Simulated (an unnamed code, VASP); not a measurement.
# GeCl2: VASP beside the unnamed code

One calculation is typed for both programs; each brings its own data sets. How far apart do they land? Of the first pair: The structure shown is the start of the unnamed-code relaxation below; VASP solves that cell, so the two are compared at the walk's first step.

Calculated with the unnamed code; plane waves, with VASP 6.6.1 beside it; LDA.

## (1) The structure

The cell holds 3 atoms: 1 Ge and 2 Cl. Cell: a = 3.850 Å, b = 3.850 Å, c = 29.200 Å, α = 90.0°, β = 90.0°, γ = 120.0°. Vacuum lies along c. The height across the vacuum is the one that the program set for its solve, not the one typed.

## (2) the unnamed code: relaxation, LDA

The unnamed code runs on its default PAW (the set named soft_2) files.

The two programs are compared at the cell with which this relaxation starts, whose forces are those of its first step.

Input file input.yaml:

```yaml
crystal:
  lattice:
    - [3.85, 0.0, 0.0]
    - [-1.925, 3.3342, 0.0]
    - [0.0, 0.0, 20.0]
  atoms:
    - { symbol: Ge, position: [0.0, 0.0, 0.5] }
    - { symbol: Cl, position: [0.333333, 0.666667, 0.5675] }
    - { symbol: Cl, position: [0.666667, 0.333333, 0.4325] }
  periodic: [true, true, false]
kpoints:
  mp_grid: { grid: [9, 9, 1] }
hamiltonian:
  xc: lda
scf:
  occupations: { method: gaussian, width: 0.02 }
output:
  forces: true
  stress: true
  eigenvalues: true
relax:
  adjacent_minimum: "off"
  f_tol: 0.005
  max_steps: 80
  cell: { stress_2d_tol: 0.02 }
```

On the command line:

```sh
$ dft run input.yaml --threads 8 --pin off --max-ram 14336MiB --backend cpu --events-out ev --progress --plain --runs-dir out
```

Numbers of over 12 decimals in the logs are rounded to 6 here.

Log:

```text
Warning: crystal.periodic: the lattice vector that does not repeat stood 0.000° off the slab's normal, 20.000 Å along it as the deck builds it. The run solves the slab on a vector along the normal, 29.200 Å long, with every atom where it was (on the deck's vector they left 17.30 Å outside them, and the widest stretch free of ions among them is 1.35 Å). A fractional position that the run reports is one of the run's ce [...]
Warning: the atoms were moved onto the symmetric positions of the space group found under crystal.symmetry.tolerance 1.0e-5 (fractional; no operation is sought that the atoms, as they stand in a round, miss by more than twice it, and no atom is moved by as much as it), and the run uses the moved positions. Before a round's move an operation carried an atom to 3.85e-6 Å from where it should land, the largest such dist [...]
[...]
SCF iter   3: F=—  HF=-6305.954112 eV  |F-HF|=—  |Δ(HF+E_count)|=   2.38e-4  Δρ=1.11e-4  dr2=2.51e-5  ethr=3.10e-6  ⟨swp⟩=2.7  Hψ=337  notcnv=0
SCF iter   4: F=—  HF=-6305.954084 eV  |F-HF|=—  |Δ(HF+E_count)|=   2.85e-5  Δρ=2.08e-5  dr2=5.46e-7  ethr=8.97e-8  ⟨swp⟩=3.0  Hψ=440  notcnv=0
SCF iter   5: F=-6305.954083 eV  HF=-6305.954083 eV  |F-HF|=4.09e-9  |Δ(HF+E_count)|=   2.08e-7  Δρ=7.76e-6  dr2=7.33e-8  ethr=1.07e-9  ⟨swp⟩=8.8  Hψ=1194  notcnv=0
SCF 3 converged in 5 iterations: F = -6305.954083 eV  dr2 = 7.33e-8
relax step   3: F+E_penalty+E_count = -6305.95408345 eV  Δ(F+E_penalty+E_count) = -6.192e-3 eV  max|allowed force component| = 1.354e-2 eV/Å  Δτ_max = 0.0263 Å  P = -0.257 N/m  Ω = 368.180 Å³  energy of the carried Pulay correction = +8.554e-5 eV  fix = [c, alpha, beta]  reactions: c -0.000 N/m  (5 SCF iters, dr2 threshold 3.00e-7 eV, accepted)
[...]
relax step   4: F+E_penalty+E_count = -6305.95495378 eV  Δ(F+E_penalty+E_count) = -8.703e-4 eV  max|allowed force component| = 6.749e-3 eV/Å  Δτ_max = 0.0027 Å  P = -0.102 N/m  Ω = 365.950 Å³  energy of the carried Pulay correction = +1.146e-4 eV  fix = [c, alpha, beta]  reactions: c -0.000 N/m  (5 SCF iters, dr2 threshold 1.03e-7 eV, accepted)
[...]
relax step   5: F+E_penalty+E_count = -6305.95533720 eV  Δ(F+E_penalty+E_count) = -3.834e-4 eV  max|allowed force component| = 4.871e-3 eV/Å  Δτ_max = 0.0078 Å  P = +0.007 N/m  Ω = 363.419 Å³  energy of the carried Pulay correction = +1.477e-4 eV  fix = [c, alpha, beta]  reactions: c +0.000 N/m  (6 SCF iters, dr2 threshold 1.63e-8 eV, accepted)
[...]
relax step   6: F+E_penalty+E_count = -6305.95518502 eV  Δ(F+E_penalty+E_count) = +1.522e-4 eV  max|allowed force component| = 4.899e-3 eV/Å  Δτ_max = 0.0000 Å  P = +0.008 N/m  Ω = 363.419 Å³  fix = [c, alpha, beta]  reactions: c +0.000 N/m  stress off target by 7.99e-3 N/m on what of the cell is left free  SCF on the basis re-selected at this cell (its energy is not comparable with the rows above)  (6 SCF iters)
basis re-selected at this cell: Δ(F+E_penalty+E_count) = +1.522e-4 eV, ΔP = +0.001 N/m vs the last step (what re-selecting the basis moved, of the pressure what is left beyond the Pulay correction that the steps carried, after the strain that the cell walked since its last selection, with what the two solves' SCF thresholds leave and, on support functions, any second-order correction that the steps lacked; it is no m [...]
SCF converged after 6 iterations
Free energy (F): -6305.955185 eV
Harris-Foulkes:  -6305.955185 eV  (|F-HF|=5.09e-11)
Internal energy: -6305.955185 eV  (E = F + TS)
E sigma→0 (E₀):  -6305.955185 eV
Fermi energy:    -5.716310 eV
--- Per-component energies (eV) ---
  E_band       = -533.545847
  E_kinetic    = 430.320616
  E_local      = -37042.536081  (includes V_loc(G=0)·N_el)
  E_nonlocal   = 474.911889
  E_hartree    = 18103.728792
  E_xc         = -285.904356
  E_vxc        = -306.238429  (∫ρ·V_xc dr)
  E_paw        = -3183.071688  (= ΣΔE_a)
  E_vpaw       = -297.461944  (= ΣTr[D̂ρ^β])
  E_aug_tail   = 0.000490  (compensation charges beyond the density's cutoff)
  E_ewald      = 15194.305842
  E_core_change = 2.289310  (= ΣΔE_core)
  E_smearing   = -0.000000  (= −TS)
  E_closure    = -0.000000  (closes the sum)
  Σ components = -6305.955185   (vs F -6305.955185, Δ=0.00e0)
--- Forces (eV/Å), atoms counted from 1 ---
  atom   1  Ge     0.00000000     0.00000000     0.00000000
  atom   2  Cl     0.00000000    -0.00000000     0.00489908
  atom   3  Cl    -0.00000000     0.00000000    -0.00489908
  max |Σ_I F_I| component: 1.85e-17 eV/Å
--- 2D stress c σ (N/m, compression-positive) ---
        0.007987       0.000000       0.000000
        0.000000       0.007987       0.000000
        0.000000       0.000000       0.000000
  P = ½ c Tr σ = 0.0080 N/m
--- Band table (eV; the first three rows and the last of 12) ---
  k-point 0: bands = ["-30.8437", "-30.8437", "-30.8393", "-30.8350", "-30.8350", "-21.9958", "-21.2106", "-13.6225", "-9.0159", "-8.9534", "-8.9534", "-8.8585", "-8.8585", "-7.5646", "-4.4772", "-2.9222", "-2.9222", "-0.4820"]
  k-point 1: bands = ["-30.8447", "-30.8429", "-30.8387", "-30.8353", "-30.8347", "-21.9239", "-21.1763", "-13.6764", "-9.5660", "-9.2108", "-9.1049", "-8.9947", "-8.7551", "-7.2302", "-4.0612", "-3.0489", "-2.7788", "-0.2700"]
  k-point 2: bands = ["-30.8477", "-30.8416", "-30.8377", "-30.8354", "-30.8336", "-21.7263", "-21.0922", "-13.8700", "-10.4346", "-9.6102", "-9.5726", "-8.9597", "-8.7590", "-7.0455", "-3.6495", "-2.6540", "-2.4741", "0.0300"]
  k-point 11: bands = ["-30.8473", "-30.8473", "-30.8335", "-30.8335", "-30.8332", "-21.0267", "-21.0267", "-14.5262", "-11.0414", "-11.0414", "-10.5733", "-9.0332", "-9.0332", "-6.9555", "-2.3668", "-2.3668", "-1.7677", "1.5193"]
--- Relaxed structure (5 steps of the walk, 5 accepted, 1 SCFs on fresh bases) ---
  F+E_penalty+E_count = -6305.95518502 eV   max|allowed force component| = 4.899e-3 eV/Å   (the final SCF, on the basis selected at the relaxed cell)
  cell:  # Å, volume = 363.4194 Å³
    - [3.790944, 0.0, 0]
    - [-1.895472, 3.283053, 0]
    - [0, 0, 29.200000]
  atoms:
    - { symbol: Ge, position: [0, 0, 0.342466] }
    - { symbol: Cl, position: [0.333333, 0.666667, 0.392681] }
    - { symbol: Cl, position: [0.666667, 0.333333, 0.292251] }
```

Wall time 4.8 s (8 threads of Arm Neoverse V2, shared host).

## (3) VASP: single point, LDA, start cell, pair 1

The same cell, functional (in two slightly different forms), mesh and smearing now go to VASP, with its own data sets.

Lines of VASP's logs that name or quote its potential files are left out.

Input file INCAR:

```
SYSTEM = GeCl2
PREC = Accurate
ENCUT = 410
EDIFF = 1E-06
NELM = 120
ISMEAR = 0
SIGMA = 0.02
LREAL = .FALSE.
ALGO = Normal
GGA = CA
NBANDS = 20
LORBIT = 11
LWAVE = .FALSE.
LCHARG = .FALSE.
ISIF = 2
LDIPOL = .TRUE.
IDIPOL = 3
DIPOL = 0.5 0.5 0.342
LVHAR = .TRUE.
LASPH = .TRUE.
GGA_COMPAT = .FALSE.
EFERMI = MIDGAP
NELMDL = -8
KPAR = 2
```

Input file POSCAR:

```
GeCl2
1.0
    3.8500010000      0.0000000000      0.0000000000
   -1.9250010000      3.3341990000      0.0000000000
    0.0000000000      0.0000000000     29.2000000000
Ge Cl
1 2
Direct
    0.0000000000      0.0000000000      0.3424657534
    0.3333333699      0.6666665667      0.3886986301
    0.6666668898      0.3333334333      0.2962328767
```

Input file KPOINTS:

```
Automatic mesh
0
Gamma
9 9 1
0 0 0
```

The projector-augmented-wave data sets are Ge_d and Cl (LDA family, release 64).

On the command line:

```sh
$ mpirun -np 2 vasp_std
```

Log:

```text
[banner, memory and clock lines left out]
running    2 mpi-ranks, on    1 nodes
 distrk:  each k-point on    1 cores,    2 groups
 distr:  one band on    1 cores,    1 groups

 POSCAR found type information on POSCAR GeCl
 POSCAR found :  2 types and       3 ions
 LDA part: xc-table for (Slater(with rela. corr.)+CA(PZ))
 , standard interpolation
 POSCAR, INCAR and KPOINTS ok, starting setup
 FFT: planning ... GRIDC
 FFT: planning ... GRID_SOFT
 FFT: planning ... GRID
 WAVECAR not read
 entering main loop
       N       E                     dE             d eps       ncg     rms          rms(c)
DAV:   1     0.212458848937E+03    0.21246E+03   -0.10690E+04   560   0.104E+03
DAV:   2     0.237794291698E+02   -0.18868E+03   -0.18413E+03   648   0.231E+02
DAV:   3    -0.106885516903E+02   -0.34468E+02   -0.34239E+02   612   0.114E+02
DAV:   4    -0.120374509320E+02   -0.13489E+01   -0.13447E+01   612   0.305E+01
DAV:   5    -0.120892819335E+02   -0.51831E-01   -0.51828E-01   696   0.594E+00
DAV:   6    -0.120900510250E+02   -0.76909E-03   -0.76909E-03   736   0.585E-01
DAV:   7    -0.120900764537E+02   -0.25429E-04   -0.25429E-04   732   0.911E-02
DAV:   8    -0.120900779594E+02   -0.15057E-05   -0.15057E-05   716   0.199E-02    0.659E+00
DAV:   9    -0.118102599554E+02    0.27982E+00   -0.76439E-01   664   0.579E+00    0.406E+00
DAV:  10    -0.118015834555E+02    0.86765E-02   -0.18923E-01   568   0.229E+00    0.922E-01
DAV:  11    -0.117974890091E+02    0.40944E-02   -0.35210E-02   624   0.146E+00    0.162E-01
DAV:  12    -0.117974688215E+02    0.20188E-04   -0.18077E-03   552   0.313E-01    0.673E-02
DAV:  13    -0.117974969989E+02   -0.28177E-04   -0.17918E-04   684   0.875E-02    0.306E-02
DAV:  14    -0.117975412660E+02   -0.44267E-04   -0.10072E-05   588   0.224E-02    0.120E-02
DAV:  15    -0.117975671063E+02   -0.25840E-04   -0.53356E-06   516   0.163E-02    0.459E-03
DAV:  16    -0.117975976153E+02   -0.30509E-04   -0.30385E-06   488   0.121E-02    0.197E-03
DAV:  17    -0.117976243173E+02   -0.26702E-04   -0.28430E-06   500   0.733E-03    0.434E-03
DAV:  18    -0.117976330762E+02   -0.87590E-05   -0.39316E-07   532   0.484E-03    0.114E-03
DAV:  19    -0.117976436141E+02   -0.10538E-04   -0.10006E-06   468   0.529E-03    0.143E-03
DAV:  20    -0.117976456855E+02   -0.20714E-05   -0.11273E-07   464   0.203E-03    0.380E-04
DAV:  21    -0.117976470604E+02   -0.13749E-05   -0.79065E-08   460   0.166E-03    0.425E-04
DAV:  22    -0.117976472654E+02   -0.20495E-06   -0.65580E-09   348   0.812E-04
   1 F= -.11797647E+02 E0= -.11797647E+02  d E =0.000000E+00
```

Hardware: 2 MPI ranks of Intel Xeon Platinum 8488C (Sapphire Rapids), shared host.

Parts of OUTCAR (step 3):

```text
ion  position               nearest neighbor table
   1  0.000  0.000  0.342-   3 2.60   2 2.60   2 2.60   3 2.60   2 2.60   3 2.60
   2  0.333  0.667  0.389-   1 2.60   1 2.60   1 2.60
   3  0.667  0.333  0.296-   1 2.60   1 2.60   1 2.60

  LATTYP: Found a hexagonal cell.
 ALAT       =     3.8500010000
 C/A-ratio  =     7.5844136144

 Subroutine GETGRP returns: Found 12 space group operations
 (whereof  6 operations were pure point group operations)

The static configuration has the point symmetry C_3v.
 The point group associated with its full space group is D_3d.

 Found     12 irreducible k-points:

   k-points           NKPTS =     12   k-points in BZ     NKDIM =     12   number of bands    NBANDS=     20

   dimension x,y,z NGX =    28 NGY =   28 NGZ =  196
   dimension x,y,z NGXF=    56 NGYF=   56 NGZF=  392

   ENCUT  =  410.0 eV  30.13 Ry    5.49 a.u.   6.36  6.36 48.21*2*pi/ulx,y,z

   NELECT =      28.0000    total number of electrons

 k-points in reciprocal lattice and weights: Automatic mesh
   0.00000000  0.00000000  0.00000000       0.012
   0.11111111 -0.00000000  0.00000000       0.074
   0.22222222 -0.00000000  0.00000000       0.074
   0.33333333 -0.00000000  0.00000000       0.074
   0.44444444 -0.00000000  0.00000000       0.074
   0.11111111  0.11111111  0.00000000       0.074
   0.22222222  0.11111111  0.00000000       0.148
   0.33333333  0.11111111  0.00000000       0.148
   0.44444444  0.11111111  0.00000000       0.074
   0.22222222  0.22222222  0.00000000       0.074
   0.33333333  0.22222222  0.00000000       0.148
   0.33333333  0.33333333  0.00000000       0.025

 dipolmoment           0.000000      0.000000     -0.000002 electrons x Angstroem

 average (electrostatic) potential at core
       1 -84.4011       2-103.8622       3-103.8621

 E-fermi :  -3.9460

 k-point     1 :       0.0000    0.0000    0.0000
  band No.  band energies     occupation
    ...
     10      -7.4598      2.00000
     11      -7.3821      2.00000
     12      -7.3821      2.00000
     13      -7.0802      2.00000
     14      -5.9975      2.00000
     15      -2.9393      0.00000
     16      -1.2842      0.00000
     17      -1.2842      0.00000
     18       1.1662      0.00000
     19       1.2958      0.00000
    ...

 k-point     2 :       0.1111   -0.0000    0.0000
  band No.  band energies     occupation
    ...
     10      -7.7755      2.00000
     11      -7.5454      2.00000
     12      -7.2086      2.00000
     13      -7.0492      2.00000
     14      -5.6177      2.00000
     15      -2.5388      0.00000
     16      -1.3430      0.00000
     17      -1.1005      0.00000
     18       1.3949      0.00000
     19       1.4226      0.00000
    ...

 k-point     3 :       0.2222   -0.0000    0.0000
  band No.  band energies     occupation
    ...
     10      -8.1695      2.00000
     11      -7.9149      2.00000
     12      -7.1550      2.00000
     13      -7.0551      2.00000
     14      -5.3150      2.00000
     15      -2.0445      0.00000
     16      -0.8337      0.00000
     17      -0.6755      0.00000
     18       1.6981      0.00000
     19       1.9565      0.00000
    ...

  Total        0.5815715      0.5815716      1.1240515     -0.0000001      0.0000000     -0.0000000
  in kB        2.4858705      2.4858709      4.8046482     -0.0000004      0.0000000     -0.0000000
  external PRESSURE =       3.2587965 kB  Pullay stress =       0.0000000 kB

  energy-cutoff  :      410.00
  volume of cell :      374.83
      direct lattice vectors                 reciprocal lattice vectors
     3.850001000  0.000000000  0.000000000     0.259740192  0.149961094  0.000000000
    -1.925001000  3.334199000  0.000000000     0.000000000  0.299922110  0.000000000
     0.000000000  0.000000000 29.200000000     0.000000000  0.000000000  0.034246575

 POSITION                                       TOTAL-FORCE (eV/Angst)
 -----------------------------------------------------------------------------------
      0.00000      0.00000     10.00000        -0.000000     -0.000000     -0.000000
     -0.00000      2.22280     11.35000         0.000000      0.000000      0.449687
      1.92500      1.11140      8.65000        -0.000000     -0.000000     -0.449687
 -----------------------------------------------------------------------------------
    total drift:                               -0.000897     -0.000000     -0.000249

  FREE ENERGIE OF THE ION-ELECTRON SYSTEM (eV)
  ---------------------------------------------------
  free  energy   TOTEN  =       -11.7976472654 eV

  energy  without entropy=      -11.7976472654  energy(sigma->0) =      -11.79764727

 vacuum level on the upper side and lower side of the slab         1.666         1.666

 total charge
# of ion       s       p       d       tot
------------------------------------------
    1        1.453   0.574  10.046  12.073
    2        1.605   3.470   0.000   5.074
    3        1.605   3.470   0.000   5.074
--------------------------------------------------
tot          4.662   7.513  10.046  22.222

[... 3 further parts left out ...]
```

The run ends at a pressure of 0.33 GPa, with forces up to 0.45 eV/Å.

## (4) Differences

Known differences besides the potentials themselves: the two LDA forms differ slightly; the unnamed code cuts the interaction across the vacuum, VASP repeats the sheet with a dipole correction (LDIPOL); VASP's log shows a relativistic correction to its local exchange, the unnamed code's none; the unnamed code takes its cutoff from its data sets, VASP runs at 410 eV. Total energies have different zeros and are not compared.

Forces (eV/Å; atoms numbered as in POSCAR):

```
atom       unnamed x, y, z          VASP x, y, z
 Ge1   0.000, 0.000, 0.000   0.000, 0.000, 0.000
 Cl2   0.000, 0.000, 0.436   0.000, 0.000, 0.450
 Cl3  0.000, 0.000, -0.436  0.000, 0.000, -0.450
```

The forces differ by 6.6 meV/Å r.m.s., which is 3.1 % of the r.m.s. force of 0.212 eV/Å (both taken over all components). Where the cell holds vacuum, a pressure given here is an average over it and none of the material.

## (5) the unnamed code: relaxation, LDA

This run makes the geometry at which the two programs are then compared.

The structure compared here is the end of the unnamed-code relaxation.

This is the run of step 2 again, met here at its other cell.

## (6) VASP: single point, LDA, relaxed cell, pair 2

The same cell, functional (in two slightly different forms), mesh and smearing now go to VASP, with its own data sets.

INCAR is that of step 3.

Input file POSCAR:

```
GeCl2
1.0
    3.7909436171      0.0000000000      0.0000000000
   -1.8954718085      3.2830534767      0.0000000000
    0.0000000000      0.0000000000     29.2000000000
Ge Cl
1 2
Direct
    0.0000000000      0.0000000000      0.3424657534
    0.3333333333      0.6666666667      0.3926808172
    0.6666666667      0.3333333333      0.2922506896
```

KPOINTS is that of step 3.

On the command line:

```sh
$ mpirun -np 2 vasp_std
```

Log:

```text
[... set-up lines as in an earlier step ...]
 entering main loop
       N       E                     dE             d eps       ncg     rms          rms(c)
DAV:   1     0.206932633870E+03    0.20693E+03   -0.10668E+04   568   0.105E+03
DAV:   2     0.219566772807E+02   -0.18498E+03   -0.17843E+03   652   0.227E+02
DAV:   3    -0.108248601432E+02   -0.32782E+02   -0.32168E+02   616   0.111E+02
DAV:   4    -0.121066274692E+02   -0.12818E+01   -0.12766E+01   612   0.292E+01
[...]
DAV:  19    -0.118416707818E+02   -0.81328E-05   -0.67400E-07   492   0.412E-03    0.125E-03
DAV:  20    -0.118416737020E+02   -0.29202E-05   -0.17896E-07   464   0.276E-03    0.679E-04
DAV:  21    -0.118416742566E+02   -0.55459E-06   -0.22990E-08   380   0.106E-03
   1 F= -.11841674E+02 E0= -.11841674E+02  d E =0.000000E+00
```

Parts of OUTCAR (step 6):

```text
  Total       -0.0435833     -0.0435833     -0.0373367     -0.0000000     -0.0000000     -0.0000000
  in kB       -0.1921421     -0.1921421     -0.1646034     -0.0000000     -0.0000000     -0.0000000
  external PRESSURE =      -0.1829625 kB  Pullay stress =       0.0000000 kB

 POSITION                                       TOTAL-FORCE (eV/Angst)
 -----------------------------------------------------------------------------------
      0.00000      0.00000     10.00000        -0.000000      0.000000      0.000000
     -0.00000      2.18870     11.46628        -0.000000      0.000000      0.018003
      1.89547      1.09435      8.53372         0.000000      0.000000     -0.018003
 -----------------------------------------------------------------------------------
    total drift:                               -0.000000     -0.000000     -0.000169

  FREE ENERGIE OF THE ION-ELECTRON SYSTEM (eV)
  ---------------------------------------------------
  free  energy   TOTEN  =       -11.8416742566 eV

  energy  without entropy=      -11.8416742566  energy(sigma->0) =      -11.84167426

[... 1 part as in an earlier step ...]

[... 2 further parts left out ...]
[key lines of the parts left out:]
E-fermi :  -3.9785
```

The run ends at a pressure of -0.02 GPa, with forces up to 0.018 eV/Å.

## (7) Side by side

Both answers:

```
              quantity  unnamed  VASP  difference
gap on the k mesh (eV)   2.478  2.473      +0.006
```

The largest component of a force difference here is 13 meV/Å. A gap on the mesh is an upper bound, since the band edges may lie between its points. Where the cell holds vacuum, a pressure given here is an average over it and none of the material.

(Continued in part 2 of 2.)

[Lines on the potential files, build, host, timing and source positions are cut from VASP's logs without a mark.]

[Logs are printed without paths, hosts, clocks, repeated set-up lines and the standing remarks that a program may print on its own settings, such as how far it seeks lower states.]

[Hosts, paths, dates, database ids (printed as entryN), source tags and the programs' standing remarks are cut or masked in the printed files.]

[VASP runs that did not converge can be left out without a line of their own.]
